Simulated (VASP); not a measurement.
# Na4SeS in VASP: notebook

Runs on Na4SeS. Level: PBE. Tasks: single point.

Everything below comes from runs of VASP 6.6.1. Logs are shortened: lines on timing, memory, paths and dates and some standing lists are left out, and cuts for length are marked.

## Step 1: The cell of the first run

The cell holds a disordered packing, 18 atoms: a = 7.954 Å, b = 8.338 Å, c = 7.671 Å, α = 92.23°, β = 86.66°, γ = 91.26°.

## Step 2: Single point, PBE

The input, INCAR:

```
SYSTEM = Na4SeS
  PREC = Accurate
  ENCUT = 400
  EDIFF = 1E-6
  ISMEAR = -1
  SIGMA = 0.1896
  LREAL = .FALSE.
  LASPH = .TRUE.
  NELM = 120
  ALGO = Normal
  ISIF = 2
  LWAVE = .FALSE.
  LCHARG = .FALSE.
  GGA = PE
  ISYM = 0
  NBANDS = 75
  GGA_COMPAT = .FALSE.
```

The input, KPOINTS:

```
Automatic mesh
0
G
  1 1 1
  0 0 0
```

The input, POSCAR:

```
Na4SeS
1.0
    7.9503290000     -0.0870890000      0.2267700000
   -0.0870890000      8.3362060000     -0.1542360000
    0.2267700000     -0.1542360000      7.6656790000
Na Se S
12 3 3
Direct
    0.5681772541      0.5621284338      1.0581474759
    0.6019731773      0.9171373773      1.0883572275
    0.4467147186      0.3165250141      0.3986279696
    0.1300584935      0.7081552446      0.8372126811
    0.8539219398      0.1949297076      0.0999376963
    1.0939599873      0.4966711141      0.2737742162
    0.6755516042      0.4824109121      0.5885177676
    0.2109381051      0.0128837290      1.0332349816
   -0.1698737718     -0.1155026149      0.4560319593
    0.3070403441      0.1696088711      0.6431420172
    0.2488377011      0.7776697594      0.4741583554
    0.8993890635      0.3314108351      0.7908730621
    0.4518865011     -0.2092998446      0.8272519795
    0.9595763707      0.0197862041      0.8183195006
    0.2869987334      0.3049737955      0.0717533614
    0.4848519088      0.6326724733      1.3388041691
    0.6341969443      0.1186374161      0.4801237202
    0.9450973499      0.6379833349      0.5928053173
```

Potentials or basis: VASP PAW PBE potentials, release 64 (Na_pv, Se, S).

Run with:

```sh
$ cat potpaw_PBE.64/Na_pv/POTCAR potpaw_PBE.64/Se/POTCAR potpaw_PBE.64/S/POTCAR > POTCAR
$ mpirun -np 1 vasp_gam > vasp.out
```

OUTCAR:

```text
SYSTEM = Na4SeS
   PREC = Accurate
   ENCUT = 400
   EDIFF = 1E-6
   ISMEAR = -1
   LREAL = .FALSE.
   LASPH = .TRUE.
   NELM = 120
   ISIF = 2
   GGA = PE
   ISYM = 0

 ion  position               nearest neighbor table
   1  0.568  0.562  0.058-  16 2.27
   2  0.602  0.917  0.088-  13 2.57
   3  0.447  0.317  0.399-  17 2.37  10 2.48  16 2.70   7 2.72
   4  0.130  0.708  0.837-  18 2.49  13 2.63
   5  0.854  0.195  0.100-  14 2.66  12 2.67
   6  0.094  0.497  0.274-  15 2.64
   7  0.676  0.482  0.589-  18 2.48   3 2.72  12 2.78
   8  0.211  0.013  0.033-  15 2.51  14 2.67
   9  0.830  0.884  0.456-  17 2.52  18 2.55
  10  0.307  0.170  0.643-   3 2.48
  11  0.249  0.778  0.474-  16 2.42  18 2.78
  12  0.899  0.331  0.791-  14 2.67   5 2.67   7 2.78
  13  0.452  0.791  0.827-   2 2.57   4 2.63
  14  0.960  0.020  0.818-   5 2.66   8 2.67  12 2.67
  15  0.287  0.305  0.072-   8 2.51   6 2.64
  16  0.485  0.633  0.339-   1 2.27  11 2.42   3 2.70
  17  0.634  0.119  0.480-   3 2.37   9 2.52
  18  0.945  0.638  0.593-   7 2.48   4 2.49   9 2.55  11 2.78

IMPORTANT INFORMATION: All symmetrisations will be switched off!
NOSYMM: (Re-)initialisation of all symmetry stuff for point group C_1.

----------------------------------------------------------------------------------------

                                     Primitive cell

  volume of cell :     507.3775

  direct lattice vectors                    reciprocal lattice vectors
     7.950329000 -0.087089000  0.226770000     0.125900134  0.001246843 -0.003699355
    -0.087089000  8.336206000 -0.154236000     0.001246843  0.120015669  0.002377870
     0.226770000 -0.154236000  7.665679000    -0.003699355  0.002377870  0.130608868

  length of vectors
     7.954039247  8.338087533  7.670583283     0.125960643  0.120045698  0.130682883

  position of ions in fractional coordinates (direct lattice)
     0.568177254  0.562128434  0.058147476
     0.601973177  0.917137377  0.088357227
     0.446714719  0.316525014  0.398627970
     0.130058494  0.708155245  0.837212681
     0.853921940  0.194929708  0.099937696
     0.093959987  0.496671114  0.273774216
[... 10 lines left out ...]
     0.634196944  0.118637416  0.480123720
     0.945097350  0.637983335  0.592805317

  ion indices of the primitive-cell ions
   primitive index   ion index
                 1           1
                 2           2
                 3           3
                 4           4
                 5           5
                 6           6
[... 10 lines left out ...]
                17          17
                18          18

----------------------------------------------------------------------------------------

 KPOINTS: Automatic mesh

Automatic generation of k-mesh.
 Grid dimensions read from file:
 generate k-points for:    1    1    1

 Generating k-lattice:

  Cartesian coordinates                     Fractional coordinates (reciprocal lattice)
     0.125900134  0.001246843 -0.003699355     1.000000000  0.000000000 -0.000000000
     0.001246843  0.120015669  0.002377870     0.000000000  1.000000000  0.000000000
    -0.003699355  0.002377870  0.130608868     0.000000000  0.000000000  1.000000000

  Length of vectors
     0.125960643  0.120045698  0.130682883

  Shift w.r.t. Gamma in fractional coordinates (k-lattice)
     0.000000000  0.000000000  0.000000000

 Subroutine IBZKPT returns following result:
 ===========================================

 Found      1 irreducible k-points:

 Following reciprocal coordinates:
            Coordinates               Weight
  0.000000  0.000000  0.000000      1.000000
   k-points           NKPTS =      1   k-points in BZ     NKDIM =      1   number of bands    NBANDS=     75
   number of dos      NEDOS =    301   number of ions     NIONS =     18
   total plane-waves  NPLWV = 145800
   dimension x,y,z NGX =    54 NGY =   54 NGZ =   50
   dimension x,y,z NGXF=   108 NGYF=  108 NGZF=  100
   ions per type =              12   3   3
   NGX,Y,Z   is equivalent  to a cutoff of  11.29, 10.77, 10.84 a.u.
   NGXF,Y,Z  is equivalent  to a cutoff of  22.57, 21.53, 21.67 a.u.
 SYSTEM =  Na4SeS
   PREC   = accura    normal or accurate (medium, high low for compatibility)
   ISTART =      0    job   : 0-new  1-cont  2-samecut
   ICHARG =      2    charge: 1-file 2-atom 10-const
   ISPIN  =      1    spin polarized calculation?
   LNONCOLLINEAR =      F non collinear calculations
   LSORBIT =      F    spin-orbit coupling
   LASPH  =      T    aspherical Exc in radial PAW
   ENCUT  =  400.0 eV  29.40 Ry    5.42 a.u.  12.97 13.60 12.51*2*pi/ulx,y,z
   NELM   =    120;   NELMIN=  2; NELMDL= -5     # of ELM steps
   EDIFF  = 0.1E-05   stopping-criterion for ELM
   LREAL  =      F    real-space projection
   EDIFFG = 0.1E-04   stopping-criterion for IOM
   NSW    =      0    number of steps for IOM
   IBRION =     -1    ionic relax: 0-MD 1-quasi-New 2-CG
   NFREE  =      0    steps in history (QN), initial steepest desc. (CG)
   ISIF   =      2    stress and relaxation
   ISYM   =      0    0-nonsym 1-usesym 2-fastsym
   POTIM  = 0.5000    time-step for ionic-motion
   TEBEG  =    0.0;   TEEND  =   0.0 temperature during run
   PSTRESS=    0.0 pullay stress
   NELECT =     120.0000    total number of electrons
   NUPDOWN=      -1.0000    fix difference up-down
   EMIN   =  10.00;   EMAX   =-10.00  energy-range for DOS
   EFERMI =   0.00;   METHOD = LEGACY
   ISMEAR =    -1;   SIGMA  =   0.19  broadening in eV -4-tet -1-fermi 0-gaus
   EFERMI_NEDOS =   21; number of points for ismear=-14 and -15
   IALGO  =     38    algorithm
   IMIX   =      4    mixing-type and parameters
     AMIX     =   0.40;   BMIX     =  1.00
     AMIX_MAG =   1.60;   BMIX_MAG =  1.00
  volume/ion in A,a.u.               =      28.19       190.22
  Fermi-wavevector in a.u.,A,eV,Ry     =   1.012414  1.913185 13.945731  1.024982
  Thomas-Fermi vector in A             =   2.145522
   LORBIT       =      0    0 simple, 1 ext, 2 COOP (PROOUT), +10 PAW based schemes
   GGA     = PE    functional components
   LHFCALC =     F    Hartree Fock is set to
   AEXX    =    0.0000 exact exchange contribution
   IVDW    =     0    specifies the selected vdW correction
   LEPSILON=     F    determine dielectric tensor
   LRPA    =     F    only Hartree local field effects (RPA)
 non-spin polarized calculation
  energy-cutoff  :      400.00
  volume of cell :      507.38
 maximum number of plane-waves:      4609
 NGX is ok and might be reduce to    50
   NGX = 25   NGY = 27   NGZ = 25

 number of electron     119.9999979 magnetization

 Free energy of the ion-electron system (eV)
  ---------------------------------------------------
  ext. energy  EPLUGINS =         0.00000000
  ---------------------------------------------------
  free energy    TOTEN  =       -48.12396673 eV

  energy without entropy =      -47.30548949  energy(sigma->0) =      -47.71472811

 E-fermi :   0.5527     XC(G=0):  -7.2972

 val. band max:        0.4994455877   @ k =   0.0000   0.0000   0.0000
 cond. band min:       2.0428239109   @ k =   0.0000   0.0000   0.0000
 fundamental gap:      1.5433783232
 Fermi energy:         0.5527143317

 k-point     1 :       0.0000    0.0000    0.0000
  band No.  band energies     occupation
      1     -24.2408      2.00000
      2     -24.1456      2.00000
      3     -24.0867      2.00000
      4     -24.0756      2.00000
      5     -23.9890      2.00000
      6     -23.9428      2.00000
[... 64 lines left out ...]
     71       5.1862      0.00000
     72       5.5300      0.00000
 [bands above 72 left out]

------------------------ aborting loop because EDIFF is reached ----------------------------------------

  FORCE on cell =-STRESS in cart. coord.  units (eV):
  Direction    XX          YY          ZZ          XY          YZ          ZX
  --------------------------------------------------------------------------------------
  -------------------------------------------------------------------------------------
  Total        6.6423062     10.8124051     10.1050863     -0.3762169      2.5128882      4.3582944
  in kB       20.9748229     34.1430033     31.9094588     -1.1880036      7.9351033     13.7624569
  external PRESSURE =      29.0090950 kB  Pullay stress =       0.0000000 kB

 VOLUME and BASIS-vectors are now :
 -----------------------------------------------------------------------------
  energy-cutoff  :      400.00
  volume of cell :      507.38
      direct lattice vectors                 reciprocal lattice vectors
     7.950329000 -0.087089000  0.226770000     0.125900134  0.001246843 -0.003699355
    -0.087089000  8.336206000 -0.154236000     0.001246843  0.120015669  0.002377870
     0.226770000 -0.154236000  7.665679000    -0.003699355  0.002377870  0.130608868

 POSITION                                       TOTAL-FORCE (eV/Angst)
 -----------------------------------------------------------------------------------
      4.48143      4.62757      0.48788         0.106256     -0.757616     -1.997468
      4.72605      7.57939      0.67237         0.230505      0.363413      0.663771
      3.61436      2.53823      3.10824        -0.619392      1.113681     -1.693897
      1.16219      5.76287      6.33807        -0.218468     -0.253764      0.509014
      6.79465      1.53519      0.92967        -0.113274      0.055617      1.199544
      0.76584      4.08994      2.04337        -0.193476      0.357309      0.488070
[... 10 lines left out ...]
      5.14062      0.85970      3.80599         0.458316      0.283399     -0.059204
      7.59270      5.14462      4.66018         0.752937     -1.087271     -0.670729
 -----------------------------------------------------------------------------------
    total drift:                                0.002099      0.001339      0.001021

  FREE ENERGIE OF THE ION-ELECTRON SYSTEM (eV)
  ---------------------------------------------------
  free  energy   TOTEN  =       -48.1239667308 eV

  energy  without entropy=      -47.3054894916  energy(sigma->0) =      -47.71472811
```

It took 81 s on 1 thread of Intel Xeon 8481C, shared host; peak memory 0.35 GiB.

What came out:

```yaml
Free_energy: -48.1240 eV
Pressure: 2.9 GPa
Largest_force: 2.139 eV/Å
```

Forces on the atoms (eV/Å):
```
Na   0.106 -0.758 -1.997
Na   0.231  0.363  0.664
Na  -0.619  1.114 -1.694
Na  -0.218 -0.254  0.509
Na  -0.113  0.056  1.200
Na  -0.193  0.357  0.488
Na  -0.700  0.347 -0.330
Na   0.334 -0.911  0.085
Na  -0.280 -0.146  0.417
Na  -0.157 -0.776  1.162
Na  -0.283  0.588  0.733
Na   0.434  0.418 -0.806
Se  -0.124  0.045 -0.491
Se  -0.017 -0.148 -0.164
Se   0.085  0.622 -0.388
S    0.306 -0.113  1.343
S    0.458  0.283 -0.059
S    0.753 -1.087 -0.671
```

Stress tensor (GPa, compression positive):
```
 2.10 -0.12  1.38
-0.12  3.41  0.79
 1.38  0.79  3.19
```

Levels at points of the mesh, in eV from the Fermi level:
```
           k point  band 57  band 58  band 59  band 60  band 61  band 62  band 63  band 64  band 65  band 66
(0.00, 0.00, 0.00)    -0.70    -0.57    -0.36    -0.12    -0.05     1.49     2.09     2.69     2.98     3.24
```

Caveat: the k points lie up to 0.82 Å⁻¹ apart, too coarse for converged energies, forces and pressures; the atoms stand as in a frame of molecular dynamics.

(Part 1 of 2 ends here.)
